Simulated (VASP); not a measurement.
VASP runs on CaO (rock salt) share one base input (PBE GGA, plane waves, VASP's PBE PAW potentials (set 64)) and change the settings named in each case.

File POSCAR:
```
CaO
1
    0.0000000000     2.4531000000     2.4531000000
    2.4531000000     0.0000000000     2.4531000000
    2.4531000000     2.4531000000     0.0000000000
Ca O
1 1
Direct
  0.0000000000   0.0000000000   0.0000000000
  0.5000000000   0.5000000000   0.5000000000
```

INCAR:
```
ALGO  =  Normal
EDIFF  =  1E-6
ENCUT  =  520
GGA  =  PE
ISIF  =  2
ISMEAR  =  0
LASPH  =  .True.
LCHARG  =  .False.
LREAL  =  .False.
LWAVE  =  .False.
NELM  =  100
PREC  =  Accurate
SIGMA  =  0.05
SYSTEM  =  CaO
```

### KPOINTS
```
K-points
0
Gamma
 8 8 8
```

POTCAR, in this order: Ca_sv O (PBE.64 set). Program: vasp_std.

| change | pressure (GPa) | gap on the mesh (eV) | electronic steps |
|---|---|---|---|
| base run | -3.99 | 3.64 | 13 |
| EDIFF = 1E-2 | 2.30 | 3.76 | 8 |
| EDIFF = 1E-3 | -3.53 | 3.65 | 10 |
| EDIFF = 1E-4 | -4.31 | 3.64 | 11 |
| EDIFF = 1E-5 | -4.00 | 3.64 | 13 |
| EDIFF = 1E-8 | -3.98 | 3.64 | 16 |

With EDIFF at 1E-4 or looser, the run stops before the pressure has settled. It can then lie on either side of the converged value, and at 1E-2 it even has the wrong sign.

Left out are runs that ran out of time, are held back, or changed the cell or the kind of run, fixed moments of cells without a moment, rows past the twelfth, gaps on odd meshes, pressures of charged cells and columns that move by less than the noise.

The compound is CaO in the rock salt structure. The cell was not relaxed at this level.
